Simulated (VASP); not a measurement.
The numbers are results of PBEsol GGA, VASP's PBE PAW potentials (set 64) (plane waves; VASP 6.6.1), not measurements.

A VASP calculation is set up with these files.

### POSCAR
```
CoAl
1
    2.8219163490     0.0000000000     0.0000000000
    0.0000000000     2.8219163490     0.0000000000
    0.0000000000     0.0000000000     2.8219163490
Al Co
1 1
Direct
  0.5000000000   0.5000000000   0.5000000000
  0.0000000000   0.0000000000   0.0000000000
```

File KPOINTS:
```
k-points along high-symmetry lines
15
Line-mode
Reciprocal
  0.000000   0.000000   0.000000 ! GAMMA
  0.000000   0.500000   0.000000 ! X

  0.000000   0.500000   0.000000 ! X
  0.500000   0.500000   0.000000 ! M

  0.500000   0.500000   0.000000 ! M
  0.000000   0.000000   0.000000 ! GAMMA

  0.000000   0.000000   0.000000 ! GAMMA
  0.500000   0.500000   0.500000 ! R

  0.500000   0.500000   0.500000 ! R
  0.000000   0.500000   0.000000 ! X

  0.500000   0.500000   0.500000 ! R
  0.500000   0.500000   0.000000 ! M
```

**INCAR**
```
# general
SYSTEM   =  CoAl
PREC     =  Accurate
ENCUT    =  400
LREAL    =  .FALSE.
LASPH    =  .TRUE.
ICHARG   =  11

# electronic loop
EDIFF    =  1E-7
NELM     =  100
ALGO     =  Normal
LMAXMIX  =  4

# smearing
ISMEAR   =  0
SIGMA    =  0.05

# functional
GGA      =  PS

# output
LWAVE    =  .FALSE.
LCHARG   =  .FALSE.
LORBIT   =  11
```

POTCAR, in this order: Al Co (PBE.64 set). Program: vasp_std. Read from the step before: CHGCAR.

The resulting files:

### OSZICAR
```
       N       E                     dE             d eps       ncg     rms          rms(c)
DAV:   1     0.316783856935E+02    0.31678E+02   -0.46731E+03  1816   0.106E+03
DAV:   2    -0.111076554157E+02   -0.42786E+02   -0.40280E+02  1820   0.178E+02
DAV:   3    -0.119958191362E+02   -0.88816E+00   -0.88483E+00  2316   0.336E+01
DAV:   4    -0.120082667350E+02   -0.12448E-01   -0.12444E-01  2264   0.338E+00
DAV:   5    -0.120086379982E+02   -0.37126E-03   -0.37124E-03  2180   0.517E-01
DAV:   6    -0.120086577651E+02   -0.19767E-04   -0.19767E-04  2540   0.977E-02
DAV:   7    -0.120086580377E+02   -0.27261E-06   -0.27290E-06  2012   0.892E-03
DAV:   8    -0.120086580578E+02   -0.20067E-07   -0.18507E-07  1690   0.162E-03
   1 F= -.12008658E+02 E0= -.12008086E+02  d E =-.114461E-02
```

OUTCAR:
```
 val. band max:       10.9204247337   @ k =   0.2857   0.5000   0.0000

 cond. band min:      10.9548386498   @ k =   0.2500   0.5000   0.0000



 k-point     1 :       0.0000    0.0000    0.0000
  band No.  band energies     occupation
      1      -0.4219      2.00000
      2       7.7249      2.00000
      3       7.7249      2.00000
      4       9.9911      2.00000
      5       9.9911      2.00000
      6       9.9911      2.00000
      7      16.9617      0.00000
      8      16.9617      0.00000
      9      16.9617      0.00000
     10      19.7244      0.00000

 k-point     2 :       0.0000    0.0357    0.0000
  band No.  band energies     occupation
      1      -0.3972      2.00000
      2       7.7233      2.00000
      3       7.7319      2.00000
      4       9.9773      2.00000
      5       9.9773      2.00000
      6       9.9925      2.00000
      7      16.6732      0.00000
      8      16.9965      0.00000
      9      16.9965      0.00000
     10      19.7206      0.00000

 k-point     3 :       0.0000    0.0714    0.0000
  band No.  band energies     occupation
      1      -0.3230      2.00000
      2       7.7169      2.00000
      3       7.7529      2.00000
      4       9.9368      2.00000
      5       9.9368      2.00000
      6       9.9969      2.00000
      7      16.0212      0.00000
      8      17.1000      0.00000
      9      17.1000      0.00000
     10      19.7092      0.00000

 k-point     4 :       0.0000    0.1071    0.0000
  band No.  band energies     occupation
      1      -0.1999      2.00000
      2       7.7006      2.00000
      3       7.7869      2.00000
      4       9.8729      2.00000
      5       9.8729      2.00000
      6      10.0042      2.00000
      7      15.2490      0.00000
      8      17.2687      0.00000
      9      17.2687      0.00000
     10      19.6900      0.00000

 k-point     5 :       0.0000    0.1429    0.0000
  band No.  band energies     occupation
...
```

The density is held fixed in this step, so its total energy and stress have no physical meaning. The compound comes out as a metal: the "val. band max" and "cond. band min" lines give only the highest filled and lowest empty levels at the sampled k-points, and their difference is no band gap.

The compound is CoAl in the CsCl type structure. It was relaxed first. The run is not spin-polarised, so no magnetic state was tried.
